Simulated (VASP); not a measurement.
# 1T-SnS2 monolayer and its bilayer

Aim: relax 1T-SnS2 monolayer, place its levels against the vacuum, then find how two sheets stack and bind.

Main program and level: VASP 6.6.1; optB86b-vdW; plane waves and PAW (Sn, S), in the first sound run; inputs show where later runs differ.

This is a report of a sequence of runs, with most program output left out.

### 1. The structure

The cell holds 3 atoms: 1 Sn and 2 S. Cell: a = 3.700 Å, b = 3.700 Å, c = 22.000 Å, α = 90.0°, β = 90.0°, γ = 120.0°. Vacuum lies along c.

### 2. Relaxing the monolayer

The sheet's cell relaxes in its plane with the atoms, while the vacuum is kept.

Input file INCAR:

```
SYSTEM = SnS2
PREC = Normal
ENCUT = 350
EDIFF = 1E-06
NELM = 120
ISMEAR = 0
SIGMA = 0.03
LREAL = .FALSE.
ALGO = Normal
GGA = MK
AGGAC = 0
LUSE_VDW = .TRUE.
PARAM1 = 0.1234
PARAM2 = 1
LASPH = .TRUE.
NBANDS = 14
LORBIT = 11
LWAVE = .FALSE.
LCHARG = .FALSE.
KPAR = 4
IBRION = 2
NSW = 50
ISIF = 3
EDIFFG = -0.015
POTIM = 0.4
IDIPOL = 3
LDIPOL = .TRUE.
DIPOL = 0.5 0.5 0.5
LATTICE_CONSTRAINTS = .TRUE. .TRUE. .FALSE.
```

Input file POSCAR:

```
SnS2
1.0
    3.7000000000      0.0000000000      0.0000000000
   -1.8500000000      3.2042939940      0.0000000000
    0.0000000000      0.0000000000     22.0000000000
Sn S
1 2
Direct
    0.0000000000      0.0000000000      0.5000000000
    0.3333333333      0.6666666667      0.4318181818
    0.6666666667      0.3333333333      0.5681818182
```

Input file KPOINTS:

```
Automatic mesh
0
Gamma
9 9 1
0 0 0
```

The projector-augmented-wave data sets are Sn and S (PBE family, release 64).

On the command line:

```sh
> mpirun -np 4 vasp_std
```

Run time: 2.2 min. Hardware: 4 MPI ranks of Intel Xeon 6975P-C (Granite Rapids), shared host; peak memory 1.6 GiB; 8.8 min of CPU time.

The gap is read on the k-mesh alone, so it is an upper bound where the band edges lie off the mesh. The PAW data sets were made with PBE, which is usual practice but a small mismatch for other functionals. The data set Sn keeps the semicore shell frozen, which is cheaper and a little less accurate. The run keeps the 12 symmetry operations of its start, so it cannot find a distortion of lower symmetry.

The steps of the relaxation:

| step | energy less that of the first step (eV) | largest force (eV/Å) | pressure (GPa) | volume (Å³) |
| --- | --- | --- | --- | --- |
| 1 | 0.0000 | 0.2459 | -0.52 | 260.83 |
| 2 | -0.0108 | 0.0038 | 0.08 | 254.89 |
| 3 | -0.0110 | 0.0318 | -0.01 | 255.69 |
| 4 | -0.0110 | 0.0364 | -0.02 | 255.79 |
| 5 | -0.0111 | 0.0271 | -0.02 | 255.94 |
| 6 | -0.0112 | 0.0034 | -0.01 | 256.29 |

| cell as run | before | after | change |
| --- | --- | --- | --- |
| a (Å) | 3.700 | 3.668 | -0.9 % |
| b (Å) | 3.700 | 3.668 | -0.9 % |

The atoms that moved most (Å, along periodic axes as changes of fractional coordinates times the final cell, across vacuum about the mean position):

| atom | dx | dy | dz | length |
| --- | --- | --- | --- | --- |
| S2 | 0.000 | 0.000 | 0.012 | 0.012 |
| S3 | 0.000 | 0.000 | -0.012 | 0.012 |

The relaxed structure:

```xyz
3
Lattice="3.6677 0.0000 0.0000 -1.8338 3.1763 0.0000 0.0000 0.0000 22.0000" Properties=species:S:1:pos:R:3
Sn    0.0000    0.0000   11.0000
S     0.0000    2.1175    9.5123
S     1.8338    1.0588   12.4877
```

Numbers from this step:

| Property | Result |
| --- | --- |
| electronic steps | 53 |
| electrons | 16 |
| free energy (TOTEN) | -7.686 eV |
| Fermi energy | -3.968 eV |
| metallic | no |
| dipole moment | 0, 0, 0 e·Å |
| gap on the k-mesh | 1.584 eV |
| least direct gap on the k-mesh | 1.833 eV |

The run ended after 6 ionic steps, 0.011 eV below its first step, once forces and stress met EDIFFG = -0.015.

### 3. A second relaxation

The plane waves were chosen for the start cell, so the relaxation is repeated from its end.

Edit INCAR of step 2 so:

```diff
@@ -21,3 +21,3 @@
 IBRION = 2
-NSW = 50
+NSW = 30
 ISIF = 3
```

Input file POSCAR:

```
SnS2
1.0
    3.6676826541      0.0000000000      0.0000000000
   -1.8338413270      3.1763063514      0.0000000000
    0.0000000000      0.0000000000     22.0000000000
Sn S
1 2
Direct
    0.0000000000      0.0000000000      0.5000000000
    0.3333333333      0.6666666667      0.4323772732
    0.6666666667      0.3333333333      0.5676227268
```

KPOINTS is that of step 2.

On the command line:

```sh
> mpirun -np 4 vasp_std
```

Wall time 36 s (4 MPI ranks); peak memory 1.6 GiB; 2.3 min of CPU time.

Little changed from the start: no atom moved by 0.005 Å and no cell edge by 0.1 %.

Numbers from this step:

```
electronic steps  : 18
Fermi energy      : -3.975 eV
gap on the k-mesh : 1.585 eV
```

The start already met the threshold, so nothing moved.

### 4. Vacuum level and density of states

A static run writes the electrostatic potential without exchange and correlation (LVHAR), which is flat in the vacuum and gives the level to count from. The dipole correction cancels the field that unlike faces would set up across the vacuum.

Input file INCAR:

```
SYSTEM = SnS2
PREC = Normal
ENCUT = 350
EDIFF = 1E-06
NELM = 120
ISMEAR = 0
SIGMA = 0.03
LREAL = .FALSE.
ALGO = Fast
GGA = MK
AGGAC = 0
LUSE_VDW = .TRUE.
PARAM1 = 0.1234
PARAM2 = 1
LASPH = .TRUE.
NBANDS = 14
LORBIT = 11
LWAVE = .FALSE.
LCHARG = .TRUE.
IDIPOL = 3
LDIPOL = .TRUE.
DIPOL = 0.5 0.5 0.5
LVHAR = .TRUE.
LVACPOTAV = .TRUE.
NEDOS = 1500
LELF = .TRUE.
```

POSCAR is that of step 3.

KPOINTS is that of step 3.

Input file KPOINTS_OPT:

```
Line mode
14
Line-mode
Reciprocal
  0.00000000   0.00000000   0.00000000 GAMMA
  0.50000000   0.00000000   0.00000000 M

  0.50000000   0.00000000   0.00000000 M
  0.33333333   0.33333333   0.00000000 K

  0.33333333   0.33333333   0.00000000 K
  0.00000000   0.00000000   0.00000000 GAMMA
```

On the command line:

```sh
> mpirun -np 4 vasp_std
```

Elapsed: 15 s, on 4 MPI ranks; peak memory 0.92 GiB.

This step gave:

```
electronic steps                                  : 16
Fermi energy                                      : -4.023 eV
least gap on mesh and path                        : 1.521 eV
least direct gap on mesh and path                 : 1.785 eV
vacuum levels                                     : 2.731, 2.731 eV
ionisation potentials of the upper and lower face : 6.887, 6.887 eV
electron affinities of the upper and lower face   : 5.366, 5.366 eV
```

Electronic bands along the path, in eV, zero at the valence-band top; v1 is the highest filled band, c1 the lowest empty one:

| point | v4 | v3 | v2 | v1 | c1 | c2 | c3 | c4 |
| --- | --- | --- | --- | --- | --- | --- | --- | --- |
| Γ | -0.46 | -0.46 | -0.09 | -0.09 | 2.36 | 3.87 | 5.44 | 5.44 |
| 0.54 of the way | -1.81 | -1.62 | -0.61 | -0.09 | 2.43 | 4.90 | 6.13 | 6.44 |
| M | -2.19 | -2.03 | -0.53 | -0.26 | 1.52 | 4.77 | 6.27 | 6.33 |
| 0.54 of the way | -3.07 | -2.37 | -0.76 | -0.49 | 2.33 | 5.85 | 6.09 | 6.68 |
| K | -3.52 | -3.11 | -0.66 | -0.66 | 2.59 | 6.08 | 6.08 | 7.50 |
| 0.46 of the way | -2.74 | -1.41 | -0.89 | -0.33 | 2.80 | 5.55 | 5.95 | 6.37 |
| Γ | -0.46 | -0.46 | -0.09 | -0.09 | 2.36 | 3.87 | 5.44 | 5.44 |

Of the projections kept (Sn, S), the largest for each band there; the rest of the weight can lie on other orbitals:

| point | v4 | v3 | v2 | v1 | c1 | c2 | c3 | c4 |
| --- | --- | --- | --- | --- | --- | --- | --- | --- |
| Γ | S 0.76 | S 0.76 | S 0.86 | S 0.86 | S 0.54 | Sn 0.74 | Sn 0.87 | Sn 0.87 |
| M | S 0.59 | S 0.70 | S 0.88 | S 0.87 | Sn 0.54 | Sn 0.61 | Sn 0.69 | Sn 0.83 |
| K | S 0.59 | S 0.54 | S 0.89 | S 0.89 | S 0.57 | Sn 0.56 | Sn 0.56 | Sn 0.67 |
| Γ | S 0.76 | S 0.76 | S 0.86 | S 0.86 | S 0.54 | Sn 0.74 | Sn 0.87 | Sn 0.87 |

Zero at the Fermi level. Table of planar average of the electrostatic potential by height:

height (Å), planar average of the electrostatic potential (eV) and a bar from the least value:
```
        0       6.75 ##############################
        1       6.75 ##############################
        2       6.75 ##############################
        3       6.75 ##############################
        4       6.75 ##############################
        5       6.75 ##############################
        6       6.75 ##############################
        7       6.73 ##############################
        8       6.37 #############################
        9      -1.58 ##############
       10      -6.41 ####
       11      -8.45 
       12      -6.41 ####
       13      -1.58 ##############
       14       6.37 #############################
       15       6.73 ##############################
       16       6.75 ##############################
       17       6.75 ##############################
       18       6.75 ##############################
       19       6.75 ##############################
       20       6.75 ##############################
       21       6.75 ##############################
```

Density of states in the PAW spheres, an atom over height of the layer and energy from the Fermi level.

Ten even steps from '0' (0.00 states/eV) to '9' (1.41 states/eV), each cell a mean:
```
000
101
727
939
202
222
333
333
343
121
121
131
121
000
010
020
020
030
040
040
000
000
```
Columns: height of the layer (Å) from 9.5 to 12.5; rows upwards: energy from the Fermi level (eV) from -7.9 to 0.5.

Valence density in the ca plane at fractional y = 0.000, with atoms of Sn within 0.2 Å of it. It is the smooth field of the valence electrons, not physical close to the nuclei.

Ten even steps from '0' (-0.10 e/Å³) to '9' (0.37 e/Å³), each cell a mean:
```
22222222222222222223456313654322222222222222
22222222222222222233467656764322222222222222
22222222222222222235677666776532222222222222
22222222222222222357887555788753222222222222
22222222222222222358996545799853222222222222
22222222222222222358987555789753222222222222
22222222222222222346777666777643222222222222
22222222222222222234567666765432222222222222
22222222222222222223466434664322222222222222
22222222222222222223455202554322222222222222
```
Columns run along c (16.0 Å, from fractional 0.10 to 0.83 of the cell), rows up along a (3.7 Å). Atoms in or near the plane, at fractional coordinates: Sn at (0.50, 0.00).

ELF in the ca plane at fractional y = 0.000, with atoms of Sn within 0.2 Å of it. It is the smooth field of the valence electrons, not physical close to the nuclei.

Values, 6 rows by 16 columns, each cell a mean:
```
0.00 0.00 0.00 0.00 0.00 0.01 0.04 0.29 0.73 0.70 0.21 0.03 0.00 0.00 0.01 0.00
0.00 0.00 0.00 0.05 0.00 0.05 0.32 0.54 0.58 0.59 0.52 0.27 0.04 0.01 0.00 0.00
0.00 0.00 0.00 0.00 0.02 0.17 0.63 0.72 0.34 0.42 0.74 0.57 0.11 0.02 0.00 0.00
0.00 0.00 0.00 0.00 0.02 0.13 0.56 0.70 0.39 0.45 0.70 0.50 0.09 0.01 0.00 0.00
0.00 0.00 0.00 0.00 0.01 0.03 0.18 0.43 0.66 0.65 0.39 0.15 0.02 0.01 0.04 0.00
0.00 0.00 0.04 0.02 0.00 0.00 0.02 0.27 0.72 0.70 0.19 0.01 0.00 0.00 0.00 0.04
```
Columns run along c (16.0 Å, from fractional 0.10 to 0.83 of the cell), rows up along a (3.7 Å). Atoms in or near the plane, at fractional coordinates: Sn at (0.50, 0.00).

The map of layer states is cut here 0.5 eV above the Fermi level, so it leaves out the states above that.

The vacuum level lies 6.89 eV above the highest filled level at the upper face; both faces agree, as the slab has next to no dipole.

The program found no field-free point at its default tolerance, but its printed level agrees with the flat part of the planar average.

### 5. The slab in a field, field -0.1

A field across the slab, with the atoms held, gives the electronic response: the dipole changes linearly with the field, and the energy has a linear term from the slab's own dipole and a quadratic one from its polarisability.

Edit INCAR of step 4 so:

```diff
@@ -18,3 +18,4 @@
 LWAVE = .FALSE.
-LCHARG = .TRUE.
+LCHARG = .FALSE.
+KPAR = 4
 IDIPOL = 3
@@ -22,5 +23,2 @@
 DIPOL = 0.5 0.5 0.5
-LVHAR = .TRUE.
-LVACPOTAV = .TRUE.
-NEDOS = 1500
-LELF = .TRUE.
+EFIELD = -0.1
```

POSCAR is that of step 4.

KPOINTS is that of step 4.

On the command line:

```sh
> mpirun -np 4 vasp_std
```

Wall time 37 s (4 MPI ranks); peak memory 1.6 GiB.

Numbers from this step:

- electronic steps: 18
- free energy (TOTEN): -7.688 eV
- Fermi energy: -4.022 eV
- dipole moment: 0, 0, -0.03093 e·Å

VASP counts the dipole in electrons times Å, so a positive number points the physical dipole along −c. A positive EFIELD is likewise a physical field along −c.

Energy at zero smearing: -7.68766 eV.

### 6. The slab in a field, field 0.1

Edit INCAR of step 5 so:

```diff
@@ -23,2 +23,2 @@
 DIPOL = 0.5 0.5 0.5
-EFIELD = -0.1
+EFIELD = 0.1
```

POSCAR is that of step 5.

KPOINTS is that of step 5.

On the command line:

```sh
> mpirun -np 4 vasp_std
```

Wall time 36 s (4 MPI ranks); peak memory 1.6 GiB.

Numbers from this step:

* Fermi energy: -4.024 eV
* dipole moment: 0, 0, 0.03093 e·Å

Energy at zero smearing: -7.68766 eV.

### 7. With spin-orbit coupling

This step: optB86b-vdW, spin-orbit coupling; plane waves and PAW (Sn, S) (VASP 6.6.1).

For heavy elements spin-orbit coupling shifts the highest filled levels.

Edit INCAR of step 6 so:

```diff
@@ -15,4 +15,7 @@
 LASPH = .TRUE.
-NBANDS = 14
-LORBIT = 11
+LNONCOLLINEAR = .TRUE.
+MAGMOM = 0 0 0 0 0 0 0 0 0
+NBANDS = 28
+GGA_COMPAT = .FALSE.
+LSORBIT = .TRUE.
 LWAVE = .FALSE.
@@ -23,2 +26 @@
 DIPOL = 0.5 0.5 0.5
-EFIELD = 0.1
```

POSCAR is that of step 6.

KPOINTS is that of step 6.

KPOINTS_OPT is that of step 4.

On the command line:

```sh
> mpirun -np 4 vasp_ncl
```

Wall time 85 s (4 MPI ranks); peak memory 2.7 GiB; 5.6 min of CPU time.

Numbers from this step:

```
electronic steps                  : 14
free energy (TOTEN)               : -7.713 eV
Fermi energy                      : -3.976 eV
least gap on mesh and path        : 1.523 eV
least direct gap on mesh and path : 1.786 eV
dipole moment                     : 0, 0, 0 e·Å
```

On-site spin-orbit energy by atom:

| atom | on-site spin-orbit energy (eV) |
| --- | --- |
| Sn1 | -0.0506 |
| S2 | -0.0022 |
| S3 | -0.0022 |

The electronic bands at the labelled points (eV, zero at the valence-band top; v1 is the highest filled band, c1 the lowest empty one):

| point | v4 | v3 | v2 | v1 | c1 | c2 | c3 | c4 |
| --- | --- | --- | --- | --- | --- | --- | --- | --- |
| Γ | -0.11 | -0.11 | -0.06 | -0.06 | 2.36 | 2.36 | 3.83 | 3.83 |
| 0.54 of the way | -0.61 | -0.61 | -0.09 | -0.09 | 2.43 | 2.43 | 4.88 | 4.88 |
| M | -0.53 | -0.53 | -0.26 | -0.26 | 1.52 | 1.52 | 4.75 | 4.75 |
| 0.54 of the way | -0.76 | -0.76 | -0.49 | -0.49 | 2.33 | 2.33 | 5.79 | 5.79 |
| K | -0.67 | -0.67 | -0.66 | -0.66 | 2.59 | 2.59 | 5.96 | 5.96 |
| 0.46 of the way | -0.90 | -0.90 | -0.33 | -0.33 | 2.80 | 2.80 | 5.49 | 5.49 |
| Γ | -0.11 | -0.11 | -0.06 | -0.06 | 2.36 | 2.36 | 3.83 | 3.83 |

On this path the gap is indirect, 1.52 eV, with the valence top between Γ and M and the conduction bottom at M. The least direct gap is 1.79 eV.

### 8. A rigid stacking

This step: optB86b-vdW; plane waves and PAW (Sn, S) (VASP 6.6.1).

System of this step: bilayer of 1T-SnS2 monolayer. The cell holds 6 atoms: 2 Sn and 4 S. Its edges and angles: a = 3.668 Å, b = 3.668 Å, c = 26.051 Å, α = 90.0°, β = 90.0°, γ = 120.0°. upper sheet same orientation, shifted by (0.00, 0.00). Vacuum lies along c.

Two rigid sheets are set at a typed distance in several high-symmetry stackings, to find where to start. The upper sheet is shifted or turned in the plane and never flipped over.

Input file INCAR:

```
SYSTEM = SnS2
PREC = Normal
ENCUT = 350
EDIFF = 1E-05
NELM = 120
ISMEAR = 0
SIGMA = 0.03
LREAL = .FALSE.
ALGO = Fast
GGA = MK
AGGAC = 0
LUSE_VDW = .TRUE.
PARAM1 = 0.1234
PARAM2 = 1
LASPH = .TRUE.
NBANDS = 22
LORBIT = 11
LWAVE = .FALSE.
LCHARG = .FALSE.
KPAR = 4
IDIPOL = 3
LDIPOL = .TRUE.
DIPOL = 0.5 0.5 0.5
```

Input file POSCAR:

```
SnS2
1.0
    3.6676826541      0.0000000000      0.0000000000
   -1.8338413270      3.1763063514      0.0000000000
    0.0000000000      0.0000000000     26.0507999584
Sn S
2 4
Direct
    0.0000000000      0.0000000000      0.3833932200
    0.0000000000      0.0000000000      0.6166067800
    0.3333333300      0.6666666700      0.3262855700
    0.6666666700      0.3333333300      0.4405008700
    0.3333333300      0.6666666700      0.5594991300
    0.6666666700      0.3333333300      0.6737144300
```

KPOINTS is that of step 7.

On the command line:

```sh
> mpirun -np 4 vasp_std
```

The job ended after 36 s (4 MPI ranks; peak memory 1.7 GiB).

Numbers from this step:

```yaml
electronic_steps: 15
electrons: 32
free_energy_toten: -15.60 eV
fermi_energy: -2.100 eV
gap_on_the_k_mesh: 1.516 eV
least_direct_gap_on_the_k_mesh: 1.734 eV
```

Energy at zero smearing: -15.60311 eV.

### 9. A rigid stacking

INCAR is that of step 8.

Input file POSCAR:

```
SnS2
1.0
    3.6676826541      0.0000000000      0.0000000000
   -1.8338413270      3.1763063514      0.0000000000
    0.0000000000      0.0000000000     26.0507999584
Sn S
2 4
Direct
    0.0000000000      0.0000000000      0.3833932200
    0.3333333300      0.6666666700      0.6166067800
    0.3333333300      0.6666666700      0.3262855700
    0.6666666700      0.3333333300      0.4405008700
    0.6666666700      0.3333333300      0.5594991300
    0.0000000000      1.0000000000      0.6737144300
```

KPOINTS is that of step 8.

On the command line:

```sh
> mpirun -np 4 vasp_std
```

Wall time 35 s (4 MPI ranks); peak memory 1.7 GiB.

Energy at zero smearing: -15.42786 eV.

### 10. A rigid stacking

INCAR is that of step 9.

Input file POSCAR:

```
SnS2
1.0
    3.6676826541      0.0000000000      0.0000000000
   -1.8338413270      3.1763063514      0.0000000000
    0.0000000000      0.0000000000     26.0507999584
Sn S
2 4
Direct
    0.0000000000      0.0000000000      0.3833932200
    0.6666666700      0.3333333300      0.6166067800
    0.3333333300      0.6666666700      0.3262855700
    0.6666666700      0.3333333300      0.4405008700
    1.0000000000      0.0000000000      0.5594991300
    0.3333333300      0.6666666700      0.6737144300
```

KPOINTS is that of step 9.

On the command line:

```sh
> mpirun -np 4 vasp_std
```

Elapsed: 37 s, on 4 MPI ranks; peak memory 1.7 GiB; 2.4 min of CPU time.

Energy at zero smearing: -15.59212 eV.

### 11. A rigid stacking

INCAR is that of step 10.

Input file POSCAR:

```
SnS2
1.0
    3.6676826541      0.0000000000      0.0000000000
   -1.8338413270      3.1763063514      0.0000000000
    0.0000000000      0.0000000000     26.0507999584
Sn S
2 4
Direct
    0.0000000000      0.0000000000      0.3833932200
    0.0000000000      0.0000000000      0.6166067800
    0.3333333300      0.6666666700      0.3262855700
    0.6666666700      0.3333333300      0.4405008700
    0.6666666700      0.3333333300      0.5594991300
    0.3333333300      0.6666666700      0.6737144300
```

KPOINTS is that of step 10.

On the command line:

```sh
> mpirun -np 4 vasp_std
```

The job ended after 37 s (4 MPI ranks; peak memory 1.7 GiB; 2.4 min of CPU time).

Energy at zero smearing: -15.41542 eV.

### 12. A rigid stacking

INCAR is that of step 11.

Input file POSCAR:

```
SnS2
1.0
    3.6676826541      0.0000000000      0.0000000000
   -1.8338413270      3.1763063514      0.0000000000
    0.0000000000      0.0000000000     26.0507999584
Sn S
2 4
Direct
    0.0000000000      0.0000000000      0.3833932200
    0.3333333300      0.6666666700      0.6166067800
    0.3333333300      0.6666666700      0.3262855700
    0.6666666700      0.3333333300      0.4405008700
    0.0000000000      1.0000000000      0.5594991300
    0.6666666700      0.3333333300      0.6737144300
```

KPOINTS is that of step 11.

On the command line:

```sh
> mpirun -np 4 vasp_std
```

It took 37 s on 4 MPI ranks; peak memory 1.7 GiB; 2.4 min of CPU time.

Energy at zero smearing: -15.60151 eV.

(Part 1 of 2 ends here.)

[Lines on the potential files, build, host, timing and source positions are cut from VASP's logs without a mark.]

[Logs are printed without paths, hosts, clocks, repeated set-up lines and the standing remarks that a program may print on its own settings, such as how far it seeks lower states.]

[Hosts, paths, dates, database ids (printed as entryN), source tags and the programs' standing remarks are cut or masked in the printed files.]

[Runs that stopped without an error message from VASP are left out.]

[In band tables of VASP the shares of atoms and orbitals are scaled to a sum of 1 inside the atoms' spheres.]
